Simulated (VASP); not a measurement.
Method: r2SCAN meta-GGA with spin-orbit coupling, VASP's PBE PAW potentials (set 64) (plane waves; VASP).

VASP input:

### KPOINTS
```
Automatic mesh
0
Gamma
10 10 10
0 0 0
```

**KPOINTS_OPT**
```
k-points along high-symmetry lines
8
Line-mode
Reciprocal
  0.000000   0.000000   0.000000 ! GAMMA
  0.000000   0.500000   0.000000 ! X

  0.000000   0.500000   0.000000 ! X
  0.500000   0.500000   0.000000 ! M

  0.500000   0.500000   0.000000 ! M
  0.000000   0.000000   0.000000 ! GAMMA

  0.000000   0.000000   0.000000 ! GAMMA
  0.500000   0.500000   0.500000 ! R

  0.500000   0.500000   0.500000 ! R
  0.000000   0.500000   0.000000 ! X

  0.500000   0.500000   0.500000 ! R
  0.500000   0.500000   0.000000 ! M
```

### INCAR
```
# general
SYSTEM    =TiAl
PREC      =Accurate
ENCUT     =400   # plane-wave cut-off (eV)
LREAL     =F   # projection in real space or not
LASPH     =T

# electronic loop
EDIFF     =1E-6   # SCF stop (eV)
NELM      =100
ALGO      =Normal   # blocked Davidson
LMAXMIX   =4
LMIXTAU   =T

# smearing
ISMEAR    =0   # Gaussian
SIGMA     =0.05   # width (eV)

# functional
METAGGA   =R2SCAN
GGA_COMPAT=F

# spin
MAGMOM    =0 0 0 0 0 0
LSORBIT   =T

# output
LWAVE     =F
LCHARG    =F
```

File POSCAR:
```
TiAl
1
    3.1698665495     0.0000000000    -0.0000000000
   -0.0000000000     3.1698665495    -0.0000000000
    0.0000000000     0.0000000000     3.1698665495
Ti Al
1 1
Direct
  0.0000000000   0.0000000000   0.0000000000
  0.5000000000   0.5000000000   0.5000000000
```

POTCAR, in this order: Ti_sv Al (PBE.64 set). Program: vasp_ncl.

Output

OSZICAR:
```
       N       E                     dE             d eps       ncg     rms          rms(c)
DAV:   1     0.127061766985E+03    0.12706E+03   -0.64875E+03  2464   0.128E+03
DAV:   2    -0.103618749485E+02   -0.13742E+03   -0.13376E+03  2512   0.402E+02
DAV:   3    -0.241150529321E+02   -0.13753E+02   -0.13276E+02  4708   0.112E+02
DAV:   4    -0.249244229247E+02   -0.80937E+00   -0.79451E+00  3144   0.226E+01
DAV:   5    -0.249666629558E+02   -0.42240E-01   -0.42221E-01  3844   0.428E+00    0.115E+01
DAV:   6    -0.204585302735E+02    0.45081E+01   -0.15991E+01  3118   0.576E+01    0.295E+00
DAV:   7    -0.201973614875E+02    0.26117E+00   -0.14666E+00  2832   0.171E+01    0.181E+00
DAV:   8    -0.200883524761E+02    0.10901E+00   -0.74395E-01  2782   0.858E+00    0.105E+00
DAV:   9    -0.202489207624E+02   -0.16057E+00   -0.88016E-02  2678   0.356E+00    0.723E-01
DAV:  10    -0.203171386275E+02   -0.68218E-01   -0.11896E-01  2726   0.472E+00    0.237E-01
DAV:  11    -0.203128896597E+02    0.42490E-02   -0.26596E-02  2638   0.257E+00    0.219E-01
DAV:  12    -0.203121921543E+02    0.69751E-03   -0.44597E-03  2638   0.972E-01    0.610E-02
DAV:  13    -0.203123657082E+02   -0.17355E-03   -0.62718E-04  3004   0.275E-01    0.309E-02
DAV:  14    -0.203124133587E+02   -0.47650E-04   -0.20839E-04  3370   0.133E-01    0.213E-02
DAV:  15    -0.203123842878E+02    0.29071E-04   -0.40019E-05  2596   0.838E-02    0.167E-02
DAV:  16    -0.203123839059E+02    0.38191E-06   -0.12516E-05  2576   0.492E-02    0.466E-03
DAV:  17    -0.203123824244E+02    0.14814E-05   -0.18042E-06  2592   0.177E-02    0.264E-03
DAV:  18    -0.203123822931E+02    0.13139E-06   -0.89064E-07  1814   0.112E-02
   1 F= -.20312382E+02 E0= -.20310988E+02  d E =-.278771E-02  mag=    -0.0000    -0.0000     0.0000
       N       E                     dE             ncg
```

### OUTCAR
```
------------------------ aborting loop because EDIFF is reached ----------------------------------------
  FORCE on cell =-STRESS in cart. coord.  units (eV):
  Direction    XX          YY          ZZ          XY          YZ          ZX
  --------------------------------------------------------------------------------------
  Total       -0.0003423     -0.0003423     -0.0003423      0.0000000      0.0000000      0.0000000
  in kB       -0.0172179     -0.0172179     -0.0172179      0.0000000      0.0000000      0.0000000
  external PRESSURE =      -0.0172179 kB  Pullay stress =       0.0000000 kB
  volume of cell :       31.85
      direct lattice vectors                 reciprocal lattice vectors
     3.169866550  0.000000000  0.000000000     0.315470694  0.000000000  0.000000000
     0.000000000  3.169866550  0.000000000     0.000000000  0.315470694  0.000000000
     0.000000000  0.000000000  3.169866550     0.000000000  0.000000000  0.315470694
 POSITION                                       TOTAL-FORCE (eV/Angst)
 -----------------------------------------------------------------------------------
      0.00000      0.00000      0.00000         0.000000      0.000000      0.000000
      1.58493      1.58493      1.58493         0.000000      0.000000      0.000000
 -----------------------------------------------------------------------------------
    total drift:                                0.000000      0.000000      0.000000
  FREE ENERGIE OF THE ION-ELECTRON SYSTEM (eV)
  ---------------------------------------------------
  free  energy   TOTEN  =       -20.3123822931 eV

  energy  without entropy=      -20.3095945824  energy(sigma->0) =      -20.31098844

 Ion:    1  E_soc:     -0.0109598

 Ion:    2  E_soc:     -0.0001438
```
(Selected blocks of OUTCAR.)

The structure comes from a computed database's TiAl entry (Pm-3m); how it stands against other phases isn't given here. It was relaxed first.
